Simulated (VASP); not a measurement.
Consider the following.

```
CELL_PARAMETERS angstrom
      1.81519    -3.25690     0.00000
      1.81519     3.25690     0.00000
      0.00000     0.00000     5.16154
ATOMIC_POSITIONS crystal
  Pt 0.00000 0.00000 0.00000
  Se 0.33333 0.66667 0.25500
  Se 0.68651 0.35318 0.74500
```

All values below come from PBE GGA, VASP's PBE PAW potentials (set 64) (plane waves; VASP 6.6.1). Settings: 400 eV cut-off, 6×6×4 Γ-centred mesh, Gaussian smearing of 0.050 eV, potentials Pt Se.

Unless said otherwise, spin-orbit coupling is left out, though it shifts the bands of the heavy elements here.

Q: Predict the energy per atom (σ→0), pressure, largest force, band gap (on the k-mesh) with the smallest direct gap where there is one.

A: 
```json
{
  "band gap (on the k-mesh)": "none (metal, semimetal or under 0.01 eV)",
  "energy per atom (σ→0)": "-4.719 eV/atom",
  "pressure": "6.16 GPa",
  "largest_force": "0.713 eV/Å"
}
```

Only differences to runs with the same potentials and settings are physical.

The compound is PtSe2 in the 1T layered structure. The cell was not relaxed at this level, atoms are displaced from their ideal sites. The k-mesh is coarse (spacing up to 0.33 per Å, 2π included), so the numbers may not be converged in it.
